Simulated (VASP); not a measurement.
Input:

```
ZnF2
1.0
    3.18625     0.00000     0.00000
    0.00000     6.79459     0.00000
    0.00000     0.00000    32.31998
F Zn
20 10
Cartesian
  0.00000   3.39729   8.04023
  3.18625   0.00000  11.47141
  1.59313   5.54613   9.22018
  1.59313   1.24846   9.22018
  0.00000   3.39729  10.66490
  3.18625   3.39729  14.81872
  1.59313   2.05620  12.77005
  1.59313   4.73839  12.77005
  0.00000   0.00000  14.11492
  0.00000   0.00000  18.20505
  1.59313   5.46647  16.15999
  1.59313   1.32811  16.15999
  0.00000   3.39729  17.50126
  3.18625   3.39729  21.65508
  1.59313   2.05620  19.54992
  1.59313   4.73839  19.54992
  0.00000   0.00000  20.84857
  1.59313   5.54613  23.09979
  1.59313   1.24846  23.09979
  3.18625   3.39729  24.27975
  3.18625   0.00000   9.46830
  1.59313   3.39729   9.18540
  0.00000   3.39729  12.71287
  1.59313   0.00000  12.82315
  0.00000   0.00000  16.15999
  1.59313   3.39729  16.15999
  0.00000   3.39729  19.60711
  1.59313   0.00000  19.49683
  0.00000   0.00000  22.85167
  1.59313   3.39729  23.13458
```

Computed with PBE GGA, VASP's PBE PAW potentials (set 64) (plane waves; VASP). Numerical set-up: PREC = Normal, LREAL = Auto, 450 eV cut-off, 6×3×1 Γ-centred mesh, Gaussian smearing of 0.050 eV, potentials F Zn.

**Question.** Estimate the energy per atom (σ→0).

**Answer.** 
The energy per atom (σ→0) is -3.841 eV/atom.

The absolute energy has meaning only against runs of the same code, potentials and settings.

The cell is a thin slab with vacuum, built from ZnF2 (rutile): (110) face.
